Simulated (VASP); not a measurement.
Level of theory: SCAN meta-GGA, VASP's PBE PAW potentials (set 64) (plane waves; VASP).

VASP input:

### INCAR
```
SYSTEM = MgSe
PREC = Accurate
ENCUT = 520
EDIFF = 1E-6
NELM = 100
ALGO = Normal
LREAL = .FALSE.
LASPH = .TRUE.
ISMEAR = 0
SIGMA = 0.05
METAGGA = SCAN
LMIXTAU = .TRUE.
LMAXMIX = 4
LWAVE = .FALSE.
LCHARG = .FALSE.
IBRION = 2
ISIF = 3
NSW = 60
EDIFFG = -0.01
```

### KPOINTS
```
Automatic
0
Gamma
 8 8 8
```

### POSCAR
```
MgSe
1
    0.0000000000     2.7300000000     2.7300000000
    2.7300000000     0.0000000000     2.7300000000
    2.7300000000     2.7300000000     0.0000000000
Mg Se
1 1
Direct
  0.0000000000   0.0000000000   0.0000000000
  0.5000000000   0.5000000000   0.5000000000
```

POTCAR, in this order: Mg Se (PBE.64 set). Program: vasp_std.

Output

File OUTCAR:
```
 ion  position               nearest neighbor table
   1  0.000  0.000  0.000-   2 2.73   2 2.73   2 2.73   2 2.73   2 2.73   2 2.73
   2  0.500  0.500  0.500-   1 2.73   1 2.73   1 2.73   1 2.73   1 2.73   1 2.73
  LATTYP: Found a face centered cubic cell.
 ALAT       =     5.4600000000
 Subroutine PRICEL returns:
 Original cell was already a primitive cell.
 Subroutine GETGRP returns: Found 48 space group operations
The static configuration has the point symmetry O_h .
The dynamic configuration has the point symmetry O_h .
 Subroutine INISYM returns: Found 48 space group operations
 Subroutine IBZKPT returns following result:
 Found     29 irreducible k-points:

 Following reciprocal coordinates:
            Coordinates               Weight
  0.000000  0.000000  0.000000      1.000000
  0.125000  0.000000  0.000000      8.000000
  0.250000  0.000000  0.000000      8.000000
  0.375000  0.000000  0.000000      8.000000
  0.500000  0.000000  0.000000      4.000000
  0.125000  0.125000  0.000000      6.000000
  0.250000  0.125000  0.000000     24.000000
  0.375000  0.125000  0.000000     24.000000
  0.500000  0.125000  0.000000     24.000000
 -0.375000  0.125000  0.000000     24.000000
 -0.250000  0.125000  0.000000     24.000000
 -0.125000  0.125000  0.000000     12.000000
  0.250000  0.250000  0.000000      6.000000
  0.375000  0.250000  0.000000     24.000000
  0.500000  0.250000  0.000000     24.000000
 -0.375000  0.250000  0.000000     24.000000
 -0.250000  0.250000  0.000000     12.000000
  0.375000  0.375000  0.000000      6.000000
  0.500000  0.375000  0.000000     24.000000
 -0.375000  0.375000  0.000000     12.000000
  0.500000  0.500000  0.000000      3.000000
  0.375000  0.250000  0.125000     24.000000
  0.500000  0.250000  0.125000     48.000000
 -0.375000  0.250000  0.125000     24.000000
  0.500000  0.375000  0.125000     24.000000
 -0.375000  0.375000  0.125000     48.000000
 -0.250000  0.375000  0.125000     24.000000
 -0.375000  0.500000  0.125000     12.000000
 -0.250000  0.500000  0.250000      6.000000
   k-points           NKPTS =     29   k-points in BZ     NKDIM =     29   number of bands    NBANDS=      8
   number of dos      NEDOS =    301   number of ions     NIONS =      2
   total plane-waves  NPLWV =  27000
   dimension x,y,z NGX =    30 NGY =   30 NGZ =   30
   dimension x,y,z NGXF=    60 NGYF=   60 NGZF=   60
   ions per type =               1   1
   PREC   = accura    normal or accurate (medium, high low for compatibility)
   ISTART =      0    job   : 0-new  1-cont  2-samecut
   ICHARG =      2    charge: 1-file 2-atom 10-const
   ISPIN  =      1    spin polarized calculation?
   LNONCOLLINEAR =      F non collinear calculations
   LSORBIT =      F    spin-orbit coupling
   INIWAV =      1    electr: 0-lowe 1-rand  2-diag
   ENCUT  =  520.0 eV  38.22 Ry    6.18 a.u.   7.18  7.18  7.18*2*pi/ulx,y,z
   NELM   =    100;   NELMIN=  2; NELMDL= -5     # of ELM steps
   EDIFF  = 0.1E-05   stopping-criterion for ELM
   LREAL  =      F    real-space projection
   NLSPLINE    = F    spline interpolate recip. space projectors
   LMAXMIX     =    4 max onsite mixed and CHGCAR
   VOSKOWN=      0    Vosko Wilk Nusair interpolation
   EDIFFG = -.1E-01   stopping-criterion for IOM
   NSW    =     60    number of steps for IOM
   NBLOCK =      1;   KBLOCK =     60    inner block; outer block
   IBRION =      2    ionic relax: 0-MD 1-quasi-New 2-CG
   NFREE  =      1    steps in history (QN), initial steepest desc. (CG)
   ISIF   =      3    stress and relaxation
   ISYM   =      2    0-nonsym 1-usesym 2-fastsym
   TEIN   =    0.0    initial temperature
   TEBEG  =    0.0;   TEEND  =   0.0 temperature during run
   SMASS  =  -3.00    Nose mass-parameter (am)
...
```

### OSZICAR
```
       N       E                     dE             d eps       ncg     rms          rms(c)
DAV:   1     0.164321674987E+01    0.16432E+01   -0.35697E+03   480   0.810E+02
DAV:   2    -0.284583650323E+02   -0.30102E+02   -0.28286E+02   608   0.104E+02
DAV:   3    -0.293193473933E+02   -0.86098E+00   -0.86098E+00   560   0.243E+01
DAV:   4    -0.293223217733E+02   -0.29744E-02   -0.29744E-02   712   0.164E+00
DAV:   5    -0.293223259583E+02   -0.41849E-05   -0.41849E-05   600   0.452E-02    0.310E+00
DAV:   6    -0.276082345675E+02    0.17141E+01   -0.95797E-01   552   0.724E+00    0.213E+00
DAV:   7    -0.277122383528E+02   -0.10400E+00   -0.30495E-01   464   0.681E+00    0.933E-01
DAV:   8    -0.278521504092E+02   -0.13991E+00   -0.30688E-01   488   0.501E+00    0.632E-01
DAV:   9    -0.278143807875E+02    0.37770E-01   -0.10731E-01   464   0.390E+00    0.323E-01
DAV:  10    -0.279068458019E+02   -0.92465E-01   -0.43899E-02   464   0.245E+00    0.942E-02
DAV:  11    -0.279096759254E+02   -0.28301E-02   -0.78094E-03   480   0.155E+00    0.620E-02
DAV:  12    -0.279119159514E+02   -0.22400E-02   -0.52172E-03   464   0.116E+00    0.343E-02
DAV:  13    -0.279120193775E+02   -0.10343E-03   -0.10194E-03   480   0.494E-01    0.242E-02
DAV:  14    -0.279116709196E+02    0.34846E-03   -0.21330E-04   464   0.208E-01    0.102E-02
DAV:  15    -0.279116673542E+02    0.35653E-05   -0.66485E-06   664   0.344E-02    0.470E-03
DAV:  16    -0.279116636282E+02    0.37261E-05   -0.12438E-06   488   0.176E-02    0.114E-03
DAV:  17    -0.279116655256E+02   -0.18974E-05   -0.73195E-07   480   0.144E-02    0.496E-04
DAV:  18    -0.279116665017E+02   -0.97611E-06   -0.10228E-07   256   0.601E-03
   1 F= -.27911667E+02 E0= -.27911667E+02  d E =-.279117E+02
       N       E                     dE             d eps       ncg     rms          rms(c)
DAV:   1    -0.279118459420E+02   -0.18042E-03   -0.40288E-03   536   0.409E-01    0.776E-02
DAV:   2    -0.279117303089E+02    0.11563E-03   -0.37030E-04   504   0.138E-01    0.286E-02
DAV:   3    -0.279117282138E+02    0.20951E-05   -0.11276E-04   496   0.849E-02    0.178E-02
DAV:   4    -0.279117243269E+02    0.38869E-05   -0.27428E-06   496   0.282E-02    0.146E-02
DAV:   5    -0.279117207518E+02    0.35751E-05   -0.69549E-06   464   0.492E-02    0.413E-03
DAV:   6    -0.279117151434E+02    0.56084E-05   -0.70006E-06   464   0.481E-02    0.612E-04
DAV:   7    -0.279117162889E+02   -0.11455E-05   -0.21092E-07   280   0.670E-03    0.403E-04
DAV:   8    -0.279117159730E+02    0.31588E-06   -0.28471E-08   232   0.279E-03
   2 F= -.27911716E+02 E0= -.27911716E+02  d E =-.494713E-04
```

OUTCAR:
```
------------------------ aborting loop because EDIFF is reached ----------------------------------------
  FORCE on cell =-STRESS in cart. coord.  units (eV):
  Direction    XX          YY          ZZ          XY          YZ          ZX
  --------------------------------------------------------------------------------------
  Total        0.0086188      0.0086188      0.0086188      0.0000000     -0.0000000     -0.0000000
  in kB        0.3403210      0.3403210      0.3403210      0.0000000     -0.0000000     -0.0000000
  external PRESSURE =       0.3403210 kB  Pullay stress =       0.0000000 kB
  volume of cell :       40.58
      direct lattice vectors                 reciprocal lattice vectors
     0.000000000  2.727385136  2.727385136    -0.183325777  0.183325777  0.183325777
     2.727385136  0.000000000  2.727385136     0.183325777 -0.183325777  0.183325777
     2.727385136  2.727385136  0.000000000     0.183325777  0.183325777 -0.183325777
 POSITION                                       TOTAL-FORCE (eV/Angst)
 -----------------------------------------------------------------------------------
      2.72739      2.72739      5.45477         0.000000     -0.000000     -0.000000
      2.72739      2.72739      2.72739        -0.000000      0.000000      0.000000
 -----------------------------------------------------------------------------------
    total drift:                               -0.000000     -0.000000      0.000000
  FREE ENERGIE OF THE ION-ELECTRON SYSTEM (eV)
  ---------------------------------------------------
  free  energy   TOTEN  =       -27.9117159730 eV

  energy  without entropy=      -27.9117159730  energy(sigma->0) =      -27.91171597

 reached required accuracy - stopping structural energy minimisation
```
(Selected blocks of OUTCAR.)

### CONTCAR
```
MgSe
   1.00000000000000
     0.0000000000000000    2.7273851359898194    2.7273851359898194
     2.7273851359898194    0.0000000000000000    2.7273851359898194
     2.7273851359898194    2.7273851359898194    0.0000000000000000
  Mg              Se
     1     1
Direct
     1.0000000000000000    1.0000000000000000    0.0000000000000000
     0.5000000000000000    0.5000000000000000    0.5000000000000000
```

The compound is MgSe in the rock salt structure. This run relaxes it. Symmetry was kept, so distortions that lower it aren't found.
